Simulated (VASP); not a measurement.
Consider the following.

```xyz
4
Lattice="2.0980 -3.6339 0.0000 2.0980 3.6339 0.0000 0.0000 0.0000 6.8149" Properties=species:S:1:pos:R:3 pbc="T T T"
Cd     2.0980    -1.2113     3.4075
Cd     2.0980     1.2113     0.0000
S      2.0980    -1.2113     5.9766
S      2.0980     1.2113     2.5692
```

Level of theory: PBE GGA, VASP's PBE PAW potentials (set 64) (plane waves; VASP). Settings: 480 eV cut-off, 6×6×4 Γ-centred mesh, Gaussian smearing of 0.050 eV, potentials Cd S.

Each relaxation starts from this cell, which is itself under a pressure of 0.39 GPa at this level, so the changes below are not counted from zero pressure. Other phases were not tried: real CdS turns to rock salt well below 10 GPa, so the cell there is a metastable one.

Question: The cell is relaxed at 2 GPa. What happens?

Answer: The volume per atom goes from 25.98 to 25.28 Å³ (-2.7 %), and the cell becomes a = 4.1574 Å, b = 4.1574 Å, c = 6.7552 Å, α = 90.00°, β = 90.00°, γ = 120.00°, space group P6_3mc. The gap on the mesh goes from 1.12 to 1.19 eV.

Question: The cell is relaxed at 10 GPa. What happens?

Answer: The volume per atom goes from 25.98 to 22.81 Å³ (-12.2 %), and the cell becomes a = 4.0159 Å, b = 4.0159 Å, c = 6.5320 Å, α = 90.00°, β = 90.00°, γ = 120.00°, space group P6_3mc. The gap on the mesh goes from 1.12 to 1.42 eV.

Failed runs are left out, and for metals the shear rows, which the mesh's noise covers.

The compound is CdS in the wurtzite structure.
